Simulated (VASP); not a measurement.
Output of a VASP run:

File OSZICAR:
```
       N       E                     dE             d eps       ncg     rms          rms(c)
DAV:   1     0.111034182165E+03    0.11103E+03   -0.84286E+03  1222   0.117E+03
DAV:   2     0.211621959925E+00   -0.11082E+03   -0.10475E+03  1407   0.277E+02
DAV:   3    -0.495585314741E+01   -0.51675E+01   -0.51083E+01  1457   0.611E+01
DAV:   4    -0.499888160959E+01   -0.43028E-01   -0.43018E-01  1372   0.579E+00
DAV:   5    -0.499952957275E+01   -0.64796E-03   -0.64796E-03  1472   0.710E-01    0.863E+00
DAV:   6    -0.455520804678E+01    0.44432E+00   -0.95208E-01  1823   0.149E+01    0.679E+00
DAV:   7    -0.455117241734E+01    0.40356E-02   -0.16495E-01  1237   0.333E+00    0.335E+00
DAV:   8    -0.454938820931E+01    0.17842E-02   -0.17384E-02  1352   0.190E+00    0.252E-01
DAV:   9    -0.454898902359E+01    0.39919E-03   -0.27530E-03  1392   0.850E-01    0.773E-02
DAV:  10    -0.454904340078E+01   -0.54377E-04   -0.26699E-04  1302   0.182E-01    0.752E-02
DAV:  11    -0.454905094764E+01   -0.75469E-05   -0.18667E-05  1422   0.362E-02    0.720E-02
DAV:  12    -0.454906902882E+01   -0.18081E-04   -0.21556E-05  1262   0.372E-02    0.245E-02
DAV:  13    -0.454907152129E+01   -0.24925E-05   -0.78832E-06  1272   0.262E-02    0.138E-02
DAV:  14    -0.454907146223E+01    0.59059E-07   -0.25173E-07  1398   0.615E-03
   1 F= -.45490715E+01 E0= -.45491332E+01  d E =0.185149E-03
```

File OUTCAR:
```
------------------------ aborting loop because EDIFF is reached ----------------------------------------
  FORCE on cell =-STRESS in cart. coord.  units (eV):
  Direction    XX          YY          ZZ          XY          YZ          ZX
  --------------------------------------------------------------------------------------
  Total       -0.4781000     -0.4781000     -0.4781000     -0.0000000     -0.0000000      0.0000000
  in kB      -13.7710896    -13.7710896    -13.7710896     -0.0000000     -0.0000000      0.0000000
  external PRESSURE =     -13.7710896 kB  Pullay stress =       0.0000000 kB
  volume of cell :       55.62
      direct lattice vectors                 reciprocal lattice vectors
     0.000000000  3.029774753  3.029774753    -0.165028770  0.165028770  0.165028770
     3.029774753  0.000000000  3.029774753     0.165028770 -0.165028770  0.165028770
     3.029774753  3.029774753  0.000000000     0.165028770  0.165028770 -0.165028770
  FREE ENERGIE OF THE ION-ELECTRON SYSTEM (eV)
  ---------------------------------------------------
  free  energy   TOTEN  =        -4.5490714622 eV

  energy  without entropy=       -4.5492566114  energy(sigma->0) =       -4.54913318
```
(Selected blocks of OUTCAR.)

POSCAR:
```
HgS
1
    0.0000000000     3.0297747527     3.0297747527
    3.0297747527     0.0000000000     3.0297747527
    3.0297747527     3.0297747527     0.0000000000
Hg S
1 1
Direct
  1.0000000000   0.0000000000   1.0000000000
  0.2500000000   0.2500000000   0.2500000000
```

Question: Reconstruct the remaining input files.

Answer: Several could match; the one computed here: the input of the run itself, PBE GGA, plane waves, VASP's PBE PAW potentials (set 64).

INCAR:
```
! general
SYSTEM   =  HgS
PREC     =  Accurate
ENCUT    =  480
LREAL    =  .FALSE.
LASPH    =  .TRUE.

! electronic loop
EDIFF    =  1E-7
NELM     =  100
ALGO     =  Normal
LMAXMIX  =  6

! smearing
ISMEAR   =  1
SIGMA    =  0.1

! functional
GGA      =  PE

! ions
ISIF     =  2

! output
LWAVE    =  .FALSE.
LCHARG   =  .FALSE.
```

KPOINTS:
```
kpoints
0
gamma
  10 10 10
0 0 0
```

POTCAR, in this order: Hg S (PBE.64 set). Program: vasp_std.

The compound is HgS in the zinc blende structure, metacinnabar; cinnabar is the stable form. This cell was strained or had an atom moved on purpose.
